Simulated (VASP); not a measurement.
## VASP 6.6.1 run: LuScO$_{3}$

INCAR

```
SIGMA = 0.02
ISIF = 2
LREAL = .FALSE.
LCHARG = .FALSE.
NSW = 0
ENCUT = 520
NBANDS = 23
EDIFF = 1E-7
NELM = 120
IBRION = -1
PREC = Accurate
LWAVE = .FALSE.
ISMEAR = -1
LASPH = .TRUE.
GGA = PE
```

KPOINTS

```
KPOINTS created by Atomic Simulation Environment
0
Gamma
6 6 6
0 0 0
```

POSCAR

```
Lu Sc O
 1.0000000000000000
     3.9061131007999998    0.0000000000000000    0.0000000000000000
     0.0000000000000000    3.9061131007999998    0.0000000000000000
     0.0000000000000000    0.0000000000000000    3.9892086330000001
 Lu  Sc  O
   1   1   3
Cartesian
  0.0000000000000000  0.0000000000000000  0.0000000000000000
  1.9530565503999997  1.9530565503999997  1.9946043165000000
  1.9530565503999997  1.9530565503999997  0.0000000000000000
  1.9530565503999997  0.0000000000000000  1.9946043165000000
  0.0000000000000000  1.9530565503999997  1.9946043165000000
```

The recommended PBE PAW datasets give the neutral cell 38 valence electrons.

Command

```
mpirun -np 1 vasp_std
```

**Question.** How does this run end, and what does it give?

**Answer.** It converged. Results: gap between bands v and c on the k mesh 2.34 eV; least direct gap on the k mesh 2.34 eV; pressure 8.3 GPa. Band v is the last that the valence electrons fill when counted band by band, and c is the next.

OSZICAR

```
N       E                     dE             d eps       ncg     rms          rms(c)
DAV:   1     0.411501210645E+03    0.41150E+03   -0.19450E+04  2820   0.194E+03
DAV:   2     0.120677088720E+02   -0.39943E+03   -0.39340E+03  3112   0.752E+02
DAV:   3    -0.459480353054E+02   -0.58016E+02   -0.55754E+02  3309   0.198E+02
DAV:   4    -0.488752141709E+02   -0.29272E+01   -0.29229E+01  2692   0.372E+01
DAV:   5    -0.490846851741E+02   -0.20947E+00   -0.20924E+00  2923   0.126E+01    0.263E+01
DAV:   6    -0.404652106613E+02    0.86195E+01   -0.52338E+01  3273   0.627E+01    0.156E+01
DAV:   7    -0.402294026022E+02    0.23581E+00   -0.23104E+00  3360   0.160E+01    0.104E+01
DAV:   8    -0.401421252183E+02    0.87277E-01   -0.66221E-01  3021   0.998E+00    0.153E+00
DAV:   9    -0.401277008418E+02    0.14424E-01   -0.12290E-01  3066   0.304E+00    0.661E-01
DAV:  10    -0.401274309610E+02    0.26988E-03   -0.11391E-02  3245   0.141E+00    0.209E-01
DAV:  11    -0.401272861615E+02    0.14480E-03   -0.10897E-03  2890   0.468E-01    0.806E-02
DAV:  12    -0.401272940263E+02   -0.78648E-05   -0.11299E-04  2930   0.102E-01    0.160E-02
DAV:  13    -0.401272974664E+02   -0.34401E-05   -0.10759E-05  3011   0.357E-02    0.130E-02
DAV:  14    -0.401272969810E+02    0.48541E-06   -0.95210E-06  2925   0.317E-02    0.244E-03
DAV:  15    -0.401272969752E+02    0.58462E-08   -0.60959E-07  2534   0.830E-03
   1 F= -.40127297E+02 E0= -.40127297E+02  d E =-.326033E-11
```

On sound settings PBE gives a gap of 2.34 eV on its mesh and a pressure of 8.3 GPa for the intended cell.

Timing: the VASP run behind this (5 atoms in its input) needed 53 s on one MPI rank of Intel Xeon Platinum 8488C. The host was shared, so the time is rough.
